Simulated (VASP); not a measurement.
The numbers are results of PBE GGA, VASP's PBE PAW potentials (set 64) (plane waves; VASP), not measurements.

VASP ran on this input.

KPOINTS:
```
kpoints
0
Gamma
8 8 8
```

**POSCAR**
```
Cu3Au
1
    3.6517505673     0.0000000000     0.0000000000
   -0.0000000000     3.6517505673     0.0000000000
   -0.0000000000    -0.0000000000     3.6517505673
Cu Au
3 1
Direct
  0.0000000000   0.5000000000   0.5000000000
  0.5000000000   0.0000000000   0.5000000000
  0.5000000000   0.5000000000   0.0000000000
  0.0000000000   0.0000000000   0.0000000000
```

INCAR:
```
! general
SYSTEM  = Cu3Au
PREC    = Accurate
ENCUT   = 500
LREAL   = .FALSE.
LASPH   = .TRUE.

! electronic loop
EDIFF   = 1E-6
NELM    = 100
ALGO    = Normal
LMAXMIX = 6

! smearing
ISMEAR  = 1
SIGMA   = 0.1

! functional
GGA     = PE

! ions
IBRION  = 2
NSW     = 40
ISIF    = 3
EDIFFG  = -0.02
PSTRESS = 200

! output
LWAVE   = .FALSE.
LCHARG  = .FALSE.
```

POTCAR, in this order: Cu Au (PBE.64 set). Program: vasp_std.

Output

**OSZICAR**
```
       N       E                     dE             d eps       ncg     rms          rms(c)
DAV:   1     0.349593242796E+03    0.34959E+03   -0.20143E+04  1908   0.270E+03
DAV:   2     0.151469863098E+02   -0.33445E+03   -0.32506E+03  1822   0.442E+02
DAV:   3    -0.160208206754E+02   -0.31168E+02   -0.30028E+02  2178   0.174E+02
DAV:   4    -0.169880219171E+02   -0.96720E+00   -0.95972E+00  2526   0.347E+01
DAV:   5    -0.170014733099E+02   -0.13451E-01   -0.13418E-01  2718   0.326E+00    0.173E+01
DAV:   6    -0.152304239051E+02    0.17710E+01   -0.24122E+01  2036   0.114E+02    0.705E+00
DAV:   7    -0.143394710631E+02    0.89095E+00   -0.64081E+00  2240   0.827E+01    0.591E+00
DAV:   8    -0.142976632162E+02    0.41808E-01   -0.42438E-01  2696   0.101E+01    0.360E+00
DAV:   9    -0.142920819124E+02    0.55813E-02   -0.27567E-01  2790   0.128E+01    0.193E+00
DAV:  10    -0.142680559784E+02    0.24026E-01   -0.11987E-01  2978   0.905E+00    0.196E-01
DAV:  11    -0.142687159712E+02   -0.65999E-03   -0.90659E-03  2624   0.113E+00    0.179E-01
DAV:  12    -0.142686187758E+02    0.97195E-04   -0.32194E-04  2728   0.222E-01    0.470E-02
DAV:  13    -0.142686061732E+02    0.12603E-04   -0.93421E-05  2714   0.117E-01    0.587E-03
DAV:  14    -0.142686051340E+02    0.10392E-05   -0.69435E-06  1760   0.421E-02    0.299E-03
DAV:  15    -0.142686052700E+02   -0.13598E-06   -0.27639E-07  1006   0.906E-03
   1 F= -.81897370E+01 E0= -.81883897E+01  d E =-.818974E+01
```

### OUTCAR
```
------------------------ aborting loop because EDIFF is reached ----------------------------------------
  FORCE on cell =-STRESS in cart. coord.  units (eV):
  Direction    XX          YY          ZZ          XY          YZ          ZX
  --------------------------------------------------------------------------------------
  Total        6.0333399      6.0333399      6.0333399      0.0000000     -0.0000000      0.0000000
  in kB      198.5020782    198.5020782    198.5020782      0.0000000     -0.0000000      0.0000000
  external PRESSURE =      -1.4979218 kB  Pullay stress =     200.0000000 kB
  volume of cell :       48.70
      direct lattice vectors                 reciprocal lattice vectors
     3.651750567  0.000000000  0.000000000     0.273841266  0.000000000  0.000000000
     0.000000000  3.651750567  0.000000000     0.000000000  0.273841266  0.000000000
     0.000000000  0.000000000  3.651750567     0.000000000  0.000000000  0.273841266
  FREE ENERGIE OF THE ION-ELECTRON SYSTEM (eV)
  ---------------------------------------------------
  free  energy   TOTEN  =       -14.2686052700 eV

  energy  without entropy=      -14.2645631368  energy(sigma->0) =      -14.26725789
  enthalpy is  TOTEN    =        -8.1897370388 eV   P V=        6.0788682312

 reached required accuracy - stopping structural energy minimisation
```
(Selected blocks of OUTCAR.)

### OUTCAR
```
 val. band max:        9.4986881118   @ k =   0.3750   0.3750   0.1250

 cond. band min:       9.5377297520   @ k =   0.3750   0.3750   0.2500


 Fermi energy:         9.5023943561

 k-point     1 :       0.0000    0.0000    0.0000
  band No.  band energies     occupation
      1      -0.9394      2.00000
      2       2.3868      2.00000
      3       2.3868      2.00000
      4       3.3139      2.00000
      5       3.3139      2.00000
      6       3.3139      2.00000
      7       4.3667      2.00000
      8       5.9957      2.00000
      9       5.9957      2.00000
     10       5.9957      2.00000
     11       6.9699      2.00000
     12       6.9699      2.00000
     13       7.6085      2.00000
     14       7.6888      2.00000
     15       7.6888      2.00000
     16       7.7762      2.00000
     17       7.7762      2.00000
     18       7.7762      2.00000
     19       7.9900      2.00000
     20       7.9900      2.00000
     21       7.9900      2.00000
     22      10.5483     -0.00000
     23      10.5483     -0.00000
     24      10.5483     -0.00000
     25      15.9010      0.00000
     26      17.6212      0.00000

 k-point     2 :       0.1250    0.0000    0.0000
  band No.  band energies     occupation
      1      -0.7396      2.00000
      2       2.4644      2.00000
      3       2.4889      2.00000
      4       3.3577      2.00000
      5       3.3670      2.00000
      6       3.3670      2.00000
      7       4.4179      2.00000
      8       5.9371      2.00000
      9       6.0373      2.00000
     10       6.0373      2.00000
     11       6.8986      2.00000
     12       6.9951      2.00000
     13       7.4518      2.00000
     14       7.4518      2.00000
     15       7.5462      2.00000
     16       7.5959      2.00000
     17       7.6397      2.00000
     18       7.7713      2.00000
     19       7.7713      2.00000
     20       7.7763      2.00000
     21       7.9893      2.00000
     22       9.5500      0.28626
...
```

Unless said otherwise, spin-orbit coupling is left out, though it shifts the bands of the heavy elements here.

The compound is Cu3Au in the L1_2 structure. It was relaxed first under an external pressure of 20 GPa.
